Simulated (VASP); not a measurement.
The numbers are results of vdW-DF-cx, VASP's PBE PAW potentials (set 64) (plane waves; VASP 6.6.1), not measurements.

VASP input:

File KPOINTS:
```
Automatic mesh
0
Gamma
10 10 10
0 0 0
```

### INCAR
```
AGGAC = 0.0
ALGO = Normal
EDIFF = 1E-7
ENCUT = 520
GGA = CX
ISIF = 2
ISMEAR = -5
LASPH = T
LCHARG = T
LMAXMIX = 6
LORBIT = 11
LREAL = F
LUSE_VDW = T
LWAVE = F
NEDOS = 601
NELM = 100
PREC = Accurate
SYSTEM = EuO
```

**POSCAR**
```
EuO
1
    0.0000000000     2.4563403313     2.4563403313
    2.4563403313     0.0000000000     2.4563403313
    2.4563403313     2.4563403313     0.0000000000
Eu O
1 1
Direct
  0.0000000000   0.0000000000   0.0000000000
  0.5000000000   0.5000000000   0.5000000000
```

POTCAR, in this order: Eu_2 O (PBE.64 set). Program: vasp_std.

The run wrote:

OUTCAR:
```
 ion  position               nearest neighbor table
   1  0.000  0.000  0.000-   2 2.46   2 2.46   2 2.46   2 2.46   2 2.46   2 2.46
   2  0.500  0.500  0.500-   1 2.46   1 2.46   1 2.46   1 2.46   1 2.46   1 2.46
  LATTYP: Found a face centered cubic cell.
 ALAT       =     4.9126806626
 Subroutine PRICEL returns:
 Original cell was already a primitive cell.
 Subroutine GETGRP returns: Found 48 space group operations
The static configuration has the point symmetry O_h .
The dynamic configuration has the point symmetry O_h .
 Subroutine INISYM returns: Found 48 space group operations
 Subroutine IBZKPT returns following result:
 Found     47 irreducible k-points:

 Following reciprocal coordinates:
            Coordinates               Weight
  0.000000  0.000000  0.000000      1.000000
  0.100000  0.000000  0.000000      8.000000
  0.200000  0.000000  0.000000      8.000000
  0.300000  0.000000  0.000000      8.000000
  0.400000  0.000000  0.000000      8.000000
  0.500000  0.000000  0.000000      4.000000
  0.100000  0.100000  0.000000      6.000000
  0.200000  0.100000  0.000000     24.000000
  0.300000  0.100000  0.000000     24.000000
...
```

**OSZICAR**
```
       N       E                     dE             d eps       ncg     rms          rms(c)
DAV:   1     0.101099948772E+03    0.10110E+03   -0.63247E+03  1082   0.123E+03
DAV:   2    -0.205183587367E+01   -0.10315E+03   -0.98668E+02  1519   0.337E+02
DAV:   3    -0.112747872528E+02   -0.92230E+01   -0.89911E+01  1626   0.955E+01
DAV:   4    -0.114439759653E+02   -0.16919E+00   -0.16891E+00  1643   0.112E+01
DAV:   5    -0.114446485358E+02   -0.67257E-03   -0.67244E-03  1511   0.639E-01    0.180E+01
DAV:   6    -0.970425551247E+01    0.17404E+01   -0.11987E+01  1640   0.296E+01    0.179E+01
DAV:   7    -0.962241503556E+01    0.81840E-01   -0.47419E-01  1562   0.673E+00    0.107E+01
DAV:   8    -0.962829073949E+01   -0.58757E-02   -0.84972E-02  1596   0.383E+00    0.481E-01
DAV:   9    -0.962798107120E+01    0.30967E-03   -0.25910E-03  1310   0.484E-01    0.152E-01
DAV:  10    -0.962825328141E+01   -0.27221E-03   -0.66458E-04  1540   0.294E-01    0.822E-02
DAV:  11    -0.962825609137E+01   -0.28100E-05   -0.26623E-05  1601   0.616E-02    0.179E-02
DAV:  12    -0.962825909723E+01   -0.30059E-05   -0.52915E-06  1169   0.215E-02    0.118E-03
DAV:  13    -0.962825917016E+01   -0.72931E-07   -0.14817E-07  1358   0.412E-03
   1 F= -.96282592E+01 E0= -.96282592E+01  d E =0.000000E+00
```

**OUTCAR**
```
------------------------ aborting loop because EDIFF is reached ----------------------------------------
  FORCE on cell =-STRESS in cart. coord.  units (eV):
  Direction    XX          YY          ZZ          XY          YZ          ZX
  --------------------------------------------------------------------------------------
  Total       -0.0020092     -0.0020092     -0.0020092      0.0000000      0.0000000     -0.0000000
  in kB       -0.1086044     -0.1086044     -0.1086044      0.0000000      0.0000000     -0.0000000
  external PRESSURE =      -0.1086044 kB  Pullay stress =       0.0000000 kB
  volume of cell :       29.64
      direct lattice vectors                 reciprocal lattice vectors
     0.000000000  2.456340331  2.456340331    -0.203554855  0.203554855  0.203554855
     2.456340331  0.000000000  2.456340331     0.203554855 -0.203554855  0.203554855
     2.456340331  2.456340331  0.000000000     0.203554855  0.203554855 -0.203554855
  FREE ENERGIE OF THE ION-ELECTRON SYSTEM (eV)
  ---------------------------------------------------
  free  energy   TOTEN  =        -9.6282591702 eV

  energy  without entropy=       -9.6282591702  energy(sigma->0) =       -9.62825917

 total charge

# of ion       s       p       d       tot
------------------------------------------
    1        0.356   6.989   1.037   8.383
    2        1.553   3.451   0.000   5.004
--------------------------------------------------
tot          1.909  10.440   1.037  13.386
```
(Selected blocks of OUTCAR.)

The 4f electrons are frozen in the core of the lanthanide potential, so 4f levels, which can set the real gap, and their magnetism are missing.

The compound is EuO in the rock salt structure. It was relaxed first, which changed the volume by -13 %.
